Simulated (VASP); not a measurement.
## SrHfO3: work function with LDA

Slab: SrHfO3, a slab with vacuum.

```xyz
15
Lattice="4.0604 0.0000 0.0000 0.0000 4.0604 0.0000 0.0000 0.0000 24.1511" Properties=species:S:1:pos:R:3 pbc="T T T"
Sr    0.0000    0.0000    7.2668
Sr    0.0000    0.0000   11.1360
Sr    0.0000    0.0000   15.2540
O     2.0302    2.0302    6.9756
O     0.0000    2.0302    9.0291
O     2.0302    0.0000    9.0291
O     2.0302    2.0302   11.0551
O     0.0000    2.0302   13.0802
O     2.0302    0.0000   13.0802
O     2.0302    2.0302   15.1212
O     0.0000    2.0302   17.0405
O     2.0302    0.0000   17.0405
Hf    2.0302    2.0302    8.9721
Hf    2.0302    2.0302   13.0603
Hf    2.0302    2.0302   17.0377
```

The cell was built by a generator and needn't be a form met in nature.

```
Program                : VASP 6.6.1
Task                   : work function
Functional             : LDA
Potentials or basis    : VASP PAW LDA potentials, release 64 (Sr_sv, O, Hf_pv)
Cutoff                 : 520 eV
k mesh                 : 6 × 6 × 1
Occupations            : gaussian, width 0.03 eV
Spin                   : no spin polarisation
Dipole correction      : yes
Further INCAR settings : ALGO = Normal; EDIFF = 1e-06
```

```
Largest force                          : 0.007 eV/Å
Band gap on the k mesh                 : 3.24 eV, indirect (least direct gap 3.72 eV)
Ionisation potential of the upper face : 4.88 eV
```

Forces on the atoms (eV/Å):
```
Sr   0.000  0.000 -0.002
Sr   0.000  0.000  0.001
Sr   0.000  0.000  0.002
O    0.000  0.000  0.001
O    0.000  0.000  0.001
O    0.000  0.000  0.001
O    0.000  0.000  0.003
O    0.000  0.000 -0.003
O    0.000  0.000 -0.003
O    0.000  0.000  0.002
O    0.000  0.000 -0.001
O    0.000  0.000 -0.001
Hf   0.000  0.000 -0.003
Hf   0.000  0.000 -0.005
Hf   0.000  0.000  0.007
```

Levels at points of the mesh, in eV from the valence-band top:
```csv
k point,band 54,band 55,band 56,band 57,band 58,band 59,band 60,band 61
"(0.00, 0.00, 0.00)",-0.64,-0.64,-0.48,-0.48,3.24,3.26,3.41,3.48
"(0.50, 0.00, 0.00)",-0.86,-0.83,-0.63,-0.46,4.03,4.54,4.75,4.98
"(0.50, 0.50, 0.00)",-0.46,-0.46,-0.34,0.00,5.08,5.49,5.49,5.97
```

It took 120 s on 4 MPI ranks on Intel(R) Xeon(R) 6975P-C (Granite Rapids) (shared host), peak memory 0.46 GiB a rank.

Caveat: spin-orbit coupling is left out, which moves the levels of the heavy elements. As with any semilocal functional, this LDA gap is likely too small.
